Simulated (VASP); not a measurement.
Input:

```
TiSe2
1.0
    1.77740    -3.07854     0.00000
    1.77740     3.07854     0.00000
    0.00000     0.00000     6.27710
Ti Se
1 2
Direct
  0.00000   0.00000   0.00000
  0.33333   0.66667   0.24286
  0.66667   0.33333   0.75714
```

Method: r2SCAN meta-GGA, VASP's PBE PAW potentials (set 64) (plane waves; VASP). Run with 400 eV cut-off, 11×11×6 Γ-centred mesh, tetrahedra with Blöchl corrections, potentials Ti_sv Se.

The cores are frozen, which limits the accuracy of field gradients.

Problem. Give the principal components of the electric field gradient (V/Å²) and the asymmetry η at each nucleus.

Solution. 
```
atom   Vxx   Vyy    Vzz     η
----  ----  ----  -----  ----
Ti1   10.5  10.5  -21.1  0.00
Se2   17.6  17.6  -35.1  0.00
Se3   17.6  17.6  -35.1  0.00
```

The compound is TiSe2 in the 1T layered structure. It was relaxed first, which changed the volume by +5 %.
